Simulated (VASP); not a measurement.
TiBrO (space group Pmmn): computed properties

These are PBEsol GGA, VASP's PBE PAW potentials (set 64) (plane waves; VASP 6.6.1) values and carry that method's errors. No magnetic moments were set and no Hubbard U was used. Real TiOBr is a Mott insulator with one d electron on each Ti³⁺, so the missing gap below is a failure of this treatment, and the cell belongs to the same metallic state.

For TiBrO, the space group is Pmmn (59) and the cell comes out as a = 3.3577 Å, b = 4.0538 Å, c = 8.1105 Å, α = 90.00°, β = 90.00°, γ = 90.00°. The volume per atom is 18.40 Å³/atom, the band gap (over mesh and band path) comes out as none (metal, semimetal or under 0.01 eV) and the density is 4.33 g/cm³.

```cif
data_Br2O2Ti2
_chemical_formula_sum 'Ti2 Br2 O2'
_space_group_name_H-M_alt 'P 1'
_space_group_IT_number 1
_cell_length_a 3.35773
_cell_length_b 4.05378
_cell_length_c 8.11048
_cell_angle_alpha 90.000
_cell_angle_beta 90.000
_cell_angle_gamma 90.000
loop_
_space_group_symop_operation_xyz
  'x, y, z'
loop_
_atom_site_label
_atom_site_type_symbol
_atom_site_fract_x
_atom_site_fract_y
_atom_site_fract_z
_atom_site_occupancy
Ti1 Ti 0.00000 0.50000 0.93079 1
Ti2 Ti 0.50000 0.00000 0.06921 1
Br1 Br 0.50000 0.50000 0.68798 1
Br2 Br 0.00000 0.00000 0.31202 1
O1 O 0.00000 0.00000 0.93470 1
O2 O 0.50000 0.50000 0.06530 1
```

The structure comes from a computed database's TiBrO entry (Pmmn); how it stands against other phases isn't given here. It was relaxed first. Symmetry was kept, so distortions that lower it aren't found.
